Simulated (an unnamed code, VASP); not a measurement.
# Cross-check of As (black arsenene monolayer) between VASP and the unnamed code, part 2 of 2

Wanted: the spread between two codes on one cell, functional and k mesh. Of the first pair: The structure shown is the start of the unnamed-code relaxation below; VASP solves that cell, so the two are compared at the walk's first step.

VASP 6.6.1 and the unnamed code.

So far: The structure; the unnamed code: relaxation, PBE with D3(BJ); VASP: single point, PBE with D3(BJ), start cell, pair 1.

### 4. Comparison

Known differences besides the potentials themselves: the unnamed code cuts the interaction across the vacuum, VASP repeats the sheet with a dipole correction (LDIPOL); the data sets hold 60 valence electrons in the unnamed code (on its PAW soft_1 files) and 20 in VASP; the cutoff is 420 eV in the unnamed code and 400 eV in VASP. Total energies have different zeros and are not compared.

Forces (eV/Å; atoms numbered as in POSCAR):

```csv
atom,"unnamed code x, y, z","VASP x, y, z"
As1,"-1.582, 0.000, 0.690","-1.654, 0.000, 0.661"
As2,"1.611, 0.000, -0.681","1.671, 0.000, -0.721"
As3,"1.582, 0.000, -0.690","1.654, 0.000, -0.661"
As4,"-1.611, 0.000, 0.681","-1.671, 0.000, 0.721"
```

The forces differ by 43 meV/Å r.m.s., which is 4.1 % of the r.m.s. force of 1.040 eV/Å (both taken over all components). Where the cell holds vacuum, a pressure given here is an average over it and none of the material.

### 5. Further runs

Further runs change the set-up of one program: the unnamed code's method, potentials or start, or VASP's data sets, cutoff or form of LDA. The table gives that difference for each run.

| run | r.m.s. force difference (meV/Å) |
| --- | --- |
| as above | 43 |
| VASP with the data sets As_d and a cutoff of 520 eV | 4.3 |

### 6. The unnamed code: relaxation, PBE with D3(BJ)

This run makes the geometry at which the two programs are then compared.

The structure compared here is the end of the unnamed-code relaxation.

This is the run of step 2 again, met here at its other cell.

### 7. VASP: single point, PBE with D3(BJ), relaxed cell, pair 2

The same cell, functional, mesh and smearing now go to VASP, with its own data sets.

File INCAR:

```
SYSTEM = As
PREC = Accurate
ENCUT = 400
EDIFF = 1E-06
NELM = 120
ISMEAR = -1
SIGMA = 0.05
LREAL = .FALSE.
ALGO = Normal
GGA = PE
IVDW = 12
NBANDS = 16
LORBIT = 11
LWAVE = .FALSE.
LCHARG = .FALSE.
ISIF = 2
LDIPOL = .TRUE.
IDIPOL = 3
DIPOL = 0.5 0.5 0.5
LVHAR = .TRUE.
LASPH = .TRUE.
GGA_COMPAT = .FALSE.
EFERMI = MIDGAP
NELMDL = -8
KPAR = 2
```

File POSCAR:

```
As
1.0
    4.5118682076      0.0000000000      0.0000000000
    0.0000000000      3.6982364802      0.0000000000
    0.0000000000      0.0000000000     35.9800000000
As
4
Direct
    0.0627911380      0.0000000000      0.4665765308
    0.4372944687      0.5000000000      0.4665769171
    0.9372088620      0.0000000000      0.5334234692
    0.5627055313      0.5000000000      0.5334230829
```

File KPOINTS:

```
Automatic mesh
0
Gamma
8 8 1
0 0 0
```

Potentials, in the order of the species: As (PBE family, release 64).

Command:

```bash
> mpirun -np 2 vasp_std
```

Numbers of over 12 decimals in the logs are rounded to 6 here.

The program printed:

```text
[... set-up lines as in an earlier step ...]
 entering main loop
       N       E                     dE             d eps       ncg     rms          rms(c)
DAV:   1     0.136553000362E+03    0.13655E+03   -0.47244E+03   800   0.648E+02
DAV:   2    -0.418979716044E+00   -0.13697E+03   -0.12979E+03  1328   0.127E+02
DAV:   3    -0.181835716773E+02   -0.17765E+02   -0.17683E+02  1128   0.592E+01
DAV:   4    -0.186015802388E+02   -0.41801E+00   -0.41716E+00  1008   0.115E+01
[...]
DAV:  21    -0.184902576763E+02   -0.73469E-05   -0.25427E-07   848   0.141E-03    0.200E-04
DAV:  22    -0.184902593752E+02   -0.16989E-05   -0.26700E-08   704   0.551E-04    0.221E-04
DAV:  23    -0.184902600268E+02   -0.65152E-06   -0.74615E-09   704   0.268E-04
   1 F= -.19518604E+02 E0= -.19518314E+02  d E =-.579583E-03
```

Parts of OUTCAR (step 7):

```text
 Edisp (eV)   -1.02834

  Total       0.12844     0.13876     0.18020     0.00000     0.00000     0.00313
  in kB       0.34277     0.37031     0.48089     0.00000     0.00000     0.00834
  external pressure =        0.40 kB  Pullay stress =        0.00 kB

 POSITION                                       TOTAL-FORCE (eV/Angst)
 -----------------------------------------------------------------------------------
      0.28331      0.00000     16.78742        -0.037090      0.000000     -0.040258
      1.97302      1.84912     16.78744         0.035790      0.000000     -0.040298
      4.22856      0.00000     19.19258         0.037090      0.000000      0.040258
      2.53885      1.84912     19.19256        -0.035790     -0.000000      0.040298
 -----------------------------------------------------------------------------------
    total drift:                               -0.000000      0.000000     -0.000000

  FREE ENERGIE OF THE ION-ELECTRON SYSTEM (eV)
  ---------------------------------------------------
  free  energy   TOTEN  =       -19.5186040270 eV

  energy  without entropy=      -19.5180244435  energy(sigma->0) =      -19.51831424

[... 1 part as in an earlier step ...]

[... 2 further parts left out ...]
[key lines of the parts left out:]
E-fermi :  -2.6483
```

### 8. Side by side

What differs besides the data sets and the points named for the pairs above, as far as they apply: the data sets hold 60 valence electrons in the unnamed code (on its PAW soft_1 files) and 20 in VASP. Total energies have different zeros and are not compared.

The two programs side by side:

```csv
quantity,unnamed code,VASP,difference
gap on the k mesh (eV),0.387,0.379,+0.007
```

Forces (eV/Å; atoms numbered as in POSCAR):

| atom | unnamed code x, y, z | VASP x, y, z |
| --- | --- | --- |
| As1 | -0.001, 0.000, 0.001 | -0.037, 0.000, -0.040 |
| As2 | -0.001, 0.000, 0.001 | 0.036, 0.000, -0.040 |
| As3 | 0.001, 0.000, -0.001 | 0.037, 0.000, 0.040 |
| As4 | 0.001, 0.000, -0.001 | -0.036, 0.000, 0.040 |

The forces differ by 32 meV/Å r.m.s., where the r.m.s. force is 0.001 eV/Å in the unnamed code and 0.031 eV/Å in VASP: the atoms lie near their places of rest in the unnamed code, so a percentage would say little (all taken over all components). A gap on the mesh is an upper bound, since the band edges may lie between its points. Where the cell holds vacuum, a pressure given here is an average over it and none of the material.

### 9. Outcome

```yaml
r_m_s_force_difference_single_point_pbe_with_d3_bj_start_cell_pair_1: 4.1 % of the r.m.s. force
r_m_s_force_difference_single_point_pbe_with_d3_bj_relaxed_cell_pair_2: 32 meV/Å
```

What this shows: The r.m.s. force difference is 32 meV/Å (single point, PBE with D3(BJ), relaxed cell, pair 2), beyond the 12 meV/Å picked in this series as the mark of a large difference. The data sets hold unlike numbers of valence electrons (60 in the unnamed code and 20 in VASP), so part of the differences may come from the potentials. Single point, PBE with D3(BJ), start cell, pair 1, VASP with the data sets As_d and a cutoff of 520 eV: r.m.s. force difference goes from 43 to 4.3 meV/Å. What causes the difference of the single point, PBE with D3(BJ), relaxed cell, pair 2 pair stays open here. How closely two codes agree says nothing of how well the functional describes the real material.

[Lines on the potential files, build, host, timing and source positions are cut from VASP's logs without a mark.]

[Logs are printed without paths, hosts, clocks, repeated set-up lines and the standing remarks that a program may print on its own settings, such as how far it seeks lower states.]

[Hosts, paths, dates, database ids (printed as entryN), source tags and the programs' standing remarks are cut or masked in the printed files.]

[VASP runs that did not converge can be left out without a line of their own.]
